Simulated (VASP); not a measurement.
Data:

```
AlBaGeH
1.0
    4.35110     0.00000     0.00000
   -2.17555     3.76817     0.00000
    0.00000     0.00000     5.25639
Ba Al Ge H
1 1 1 1
Direct
  0.33333   0.66667   0.10149
  0.00000   0.00000   0.64066
  0.66667   0.33333   0.55618
  0.00000   0.00000   0.96767
```

Level of theory: r2SCAN meta-GGA, VASP's PBE PAW potentials (set 64) (plane waves; VASP). Numerical set-up: 400 eV cut-off, 7×7×5 Γ-centred mesh, tetrahedra with Blöchl corrections, potentials Ba_sv Al Ge_d H.

Unless said otherwise, spin-orbit coupling is left out, though it shifts the bands of the heavy elements here.

Tabulate the total density of states (states/eV per cell) against energy (eV; zero at the valence-band maximum or, without a gap, the Fermi level).

```
E (eV) | DOS (states/eV)
    -9.95 |  0.00
    -9.73 |  0.00
    -9.51 |  0.02
    -9.18 | ## 0.37
    -8.96 | #### 0.62
    -8.74 | ####### 1.13
    -8.52 | ######## 1.24
    -8.20 | ############ 2.00
    -7.98 | ############# 2.23
    -7.76 | ##### 0.79
    -7.54 |  0.00
    -7.21 |  0.00
    -6.99 |  0.00
    -6.77 |  0.00
    -6.56 |  0.00
    -6.23 |  0.00
    -6.01 |  0.03
    -5.79 | ############## 2.31
    -5.57 | ########### 1.88
    -5.24 | ########## 1.72
    -5.03 | ######### 1.48
    -4.81 | ### 0.58
    -4.59 |  0.08
    -4.37 |  0.00
    -4.04 |  0.00
    -3.82 |  0.00
    -3.60 |  0.00
    -3.39 | # 0.15
    -3.06 | #################### 3.25
    -2.84 | ####### 1.19
    -2.62 | ###### 1.03
    -2.40 | ##### 0.90
    -2.07 | ####### 1.23
    -1.86 | ######### 1.52
    -1.64 | ########### 1.76
    -1.42 | ########## 1.59
    -1.09 | ###### 1.05
    -0.87 | ##### 0.84
    -0.65 | ########################### 4.51
    -0.43 | ############################## 4.96
    -0.22 | ### 0.48
     0.11 |  0.00
     0.33 |  0.00
     0.55 |  0.00
     0.77 |  0.00
     1.10 |  0.04
     1.32 | ## 0.33
     1.53 | #### 0.62
     1.75 | ####### 1.19
     2.08 | ############ 1.92
     2.30 | ############## 2.31
     2.52 | ###### 1.06
     2.74 | ####### 1.24
     3.06 | ################### 3.19
     3.28 | ############# 2.15
     3.50 | ############### 2.42
     3.72 | #################### 3.33
     4.05 | ################### 3.12
     4.27 | ################## 2.95
     4.49 | ######## 1.38
```
Within 2 eV below the valence-band maximum the largest weight inside VASP's projection spheres is Ge p, then Ba d.

The structure comes from a computed database's BaAlGeH entry (P3m1); how it stands against other phases isn't given here. It was relaxed first.
